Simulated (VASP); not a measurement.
Here is the system:

```xyz
5
Lattice="4.0965 0.0000 0.0000 0.0000 4.0965 0.0000 0.0000 0.0000 4.0965" Properties=species:S:1:pos:R:3 pbc="T T T"
Sr     2.0482     2.0482     2.0482
Hf     0.0000     0.0000     0.0000
O      0.0000     2.0482     0.0000
O      2.0482     0.0000     0.0000
O      0.0000     0.0000     2.0482
```

Computed with PBEsol GGA, VASP's PBE PAW potentials (set 64) (plane waves; VASP). Numerical set-up: 520 eV cut-off, 7×7×7 Γ-centred mesh, Gaussian smearing of 0.010 eV, potentials Sr_sv Hf_pv O.

Q: Give the direction-averaged independent-particle dielectric function (no local fields, no excitons; a broadening of 0.1 eV leaves a tail below the gap, and fine structure carries the noise of the k-mesh).

A: 
```tsv
ħω (eV)	ε₁	ε₂
0.00	4.54	0.00
0.20	4.54	0.00
0.50	4.55	0.01
0.70	4.57	0.01
1.00	4.60	0.01
1.20	4.62	0.01
1.50	4.67	0.02
1.70	4.71	0.02
2.00	4.79	0.03
2.20	4.85	0.03
2.50	4.96	0.04
2.70	5.05	0.05
3.00	5.21	0.06
3.30	5.42	0.08
3.50	5.59	0.10
3.80	5.96	0.19
4.00	6.22	0.38
4.30	6.57	0.46
4.50	6.92	0.80
4.80	7.28	1.40
5.00	7.89	1.88
5.30	8.64	4.05
5.50	6.89	4.55
5.80	5.98	3.68
6.00	7.04	3.53
6.30	7.13	6.96
6.60	5.32	6.99
6.80	4.31	10.12
7.10	0.34	6.22
7.30	0.76	5.42
7.60	-0.01	4.74
7.80	0.86	3.23
8.10	1.60	3.63
8.30	0.87	3.32
8.60	1.22	2.77
8.80	1.84	2.52
9.10	2.28	2.47
9.30	2.84	2.89
9.60	2.33	3.80
9.90	2.33	4.53
```
ε₂ peaks at 5.4 eV (height 4.8), 6.8 eV (height 10.1); ε₁(0) averages 4.54, so the electronic refractive index below the gap tends to √4.54 = 2.13.

The structure comes from a computed database's SrHfO3 entry (Pm-3m); how it stands against other phases isn't given here. It was relaxed first.
